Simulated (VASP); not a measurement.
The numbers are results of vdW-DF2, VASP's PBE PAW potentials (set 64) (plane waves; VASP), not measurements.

A VASP calculation is set up with these files.

POSCAR:
```
WSi2
1
   -1.6479900428     1.6479900428     3.9973914723
    1.6479900428    -1.6479900428     3.9973914723
    1.6479900428     1.6479900428    -3.9973914723
Si W
2 1
Direct
  0.6644653558   0.6644653558   0.0000000000
  0.3355346442   0.3355346442   0.0000000000
  0.0000000000   0.0000000000   0.0000000000
```

File KPOINTS:
```
k-points along high-symmetry lines
10
Line-mode
Reciprocal
  0.000000   0.000000   0.000000 ! GAMMA
  0.000000   0.000000   0.500000 ! X

  0.000000   0.000000   0.500000 ! X
  0.250000   0.250000   0.250000 ! P

  0.250000   0.250000   0.250000 ! P
  0.000000   0.500000  -0.000000 ! N

  0.000000   0.500000  -0.000000 ! N
  0.000000   0.000000   0.000000 ! GAMMA

  0.000000   0.000000   0.000000 ! GAMMA
  0.500000   0.500000  -0.500000 ! M

  0.500000   0.500000  -0.500000 ! M
  0.292017   0.707983  -0.292017 ! S

 -0.292017   0.292017   0.292017 ! S_0
  0.000000   0.000000   0.000000 ! GAMMA

  0.000000   0.000000   0.500000 ! X
 -0.084034   0.084034   0.500000 ! R

  0.500000   0.500000  -0.084034 ! G
  0.500000   0.500000  -0.500000 ! M
```

### INCAR
```
SYSTEM = WSi2
PREC = Accurate
ENCUT = 520
EDIFF = 1E-7
NELM = 100
ALGO = Normal
LREAL = .FALSE.
LASPH = .TRUE.
ISMEAR = 0
SIGMA = 0.05
GGA = ML
ZAB_VDW = -1.8867
LUSE_VDW = .TRUE.
AGGAC = 0.0
LMAXMIX = 6
LWAVE = .FALSE.
LCHARG = .FALSE.
LORBIT = 11
ICHARG = 11
```

POTCAR, in this order: Si W_sv (PBE.64 set). Program: vasp_std. Read from the step before: CHGCAR.

The run wrote:

File OSZICAR:
```
       N       E                     dE             d eps       ncg     rms          rms(c)
DAV:   1     0.135139154660E+03    0.13514E+03   -0.11280E+04  2700   0.147E+03
DAV:   2    -0.100741307601E+02   -0.14521E+03   -0.14287E+03  3099   0.354E+02
DAV:   3    -0.145905329686E+02   -0.45164E+01   -0.43469E+01  3639   0.524E+01
DAV:   4    -0.146375221000E+02   -0.46989E-01   -0.46909E-01  3050   0.588E+00
DAV:   5    -0.146381925988E+02   -0.67050E-03   -0.67037E-03  3712   0.714E-01
DAV:   6    -0.146382071379E+02   -0.14539E-04   -0.14539E-04  3156   0.108E-01
DAV:   7    -0.146382076696E+02   -0.53175E-06   -0.53197E-06  3692   0.191E-02
DAV:   8    -0.146382076916E+02   -0.21927E-07   -0.22224E-07  3123   0.383E-03
   1 F= -.14638208E+02 E0= -.14637658E+02  d E =-.109923E-02
```

**OUTCAR**
```
 val. band max:       10.9743125902   @ k =   0.2222   0.2222   0.2778

 cond. band min:      11.0128054153   @ k =   0.4076   0.5924  -0.4076



 k-point     1 :       0.0000    0.0000    0.0000
  band No.  band energies     occupation
      1     -62.9100      2.00000
      2     -27.1579      2.00000
      3     -27.1579      2.00000
      4     -27.1439      2.00000
      5      -2.3743      2.00000
      6       4.7369      2.00000
      7       7.1981      2.00000
      8       8.1555      2.00000
      9       8.3903      2.00000
     10       8.3903      2.00000
     11      11.5664      0.00000
     12      13.2868      0.00000
     13      13.8438      0.00000
     14      13.8438      0.00000
     15      14.7406      0.00000

 k-point     2 :       0.0000    0.0000    0.0556
  band No.  band energies     occupation
      1     -62.9097      2.00000
      2     -27.1625      2.00000
      3     -27.1620      2.00000
      4     -27.1430      2.00000
      5      -2.2812      2.00000
      6       4.8207      2.00000
      7       6.9114      2.00000
      8       8.1683      2.00000
      9       8.1774      2.00000
     10       8.7058      2.00000
     11      11.0907      0.02243
     12      13.1311      0.00000
     13      13.9131      0.00000
     14      13.9159      0.00000
     15      14.9208      0.00000

 k-point     3 :       0.0000    0.0000    0.1111
  band No.  band energies     occupation
      1     -62.9089      2.00000
      2     -27.1758      2.00000
      3     -27.1739      2.00000
      4     -27.1405      2.00000
      5      -2.0058      2.00000
      6       5.0570      2.00000
      7       6.4373      2.00000
      8       7.6504      2.00000
      9       8.2122      2.00000
     10       9.2000      2.00000
     11      10.0568      2.00000
     12      12.9019      0.00000
     13      14.0843      0.00000
     14      14.0930      0.00000
     15      15.1767      0.00000

...
```

The result is a metal: band 11 is filled at some k-points and empty at others, so the band maximum and minimum printed at the top don't mark a gap. The occupations come from a Fermi level set on the path's k-points alone, not on a uniform mesh. The density is held fixed in this step, so its total energy and stress have no physical meaning. Unless said otherwise, spin-orbit coupling is left out, though it shifts the bands of the heavy elements here.

The compound is WSi2 in the MoSi2 type structure. It was relaxed first, which changed the volume by +8 %.
